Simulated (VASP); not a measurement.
Consider the following.

```
CELL_PARAMETERS angstrom
      4.17595     0.00000     0.00000
     -2.08798     3.61648     0.00000
      0.00000     0.00000     4.04893
ATOMIC_POSITIONS crystal
  Gd 0.00000 0.00000 0.00000
  Ga 0.66667 0.33333 0.50000
  Ga 0.33333 0.66667 0.50000
```

These are PBEsol GGA, VASP's PBE PAW potentials (set 64) (plane waves; VASP) values and carry that method's errors. Numerical set-up: 480 eV cut-off, 8×8×8 Γ-centred mesh, first-order Methfessel-Paxton smearing of 0.10 eV, potentials Gd_3 Ga_d.

The 4f electrons are frozen in the core of the lanthanide potential, so 4f levels, which can set the real gap, and their magnetism are missing. Energy and stress use the plane-wave basis of the starting cell.

Task: The ions, cell shape and volume at an external pressure of 20.0 GPa are relaxed. Give the cell that the relaxation ends in.

Result: 
```
CELL_PARAMETERS angstrom
      4.19461     0.00000     0.00000
     -2.09731     3.63264     0.00000
      0.00000     0.00000     3.27941
ATOMIC_POSITIONS crystal
  Gd 0.00000 0.00000 0.00000
  Ga 0.66667 0.33333 0.50000
  Ga 0.33333 0.66667 0.50000
```
Space group P6/mmm (191), at a tolerance of 0.03 Å.

Task: How do energy and volume change from the first to the last step?

Result: The energy (σ→0) changes by +188.4 meV/atom and the volume by -18.3 %, in 14 ionic steps.

The structure comes from a computed database's GdGa2 entry (P6/mmm); how it stands against other phases isn't given here. This run relaxes it under an external pressure of 20 GPa. Symmetry was kept, so distortions that lower it aren't found. The electron count is odd and the run is not spin-polarised, which forces a metal.
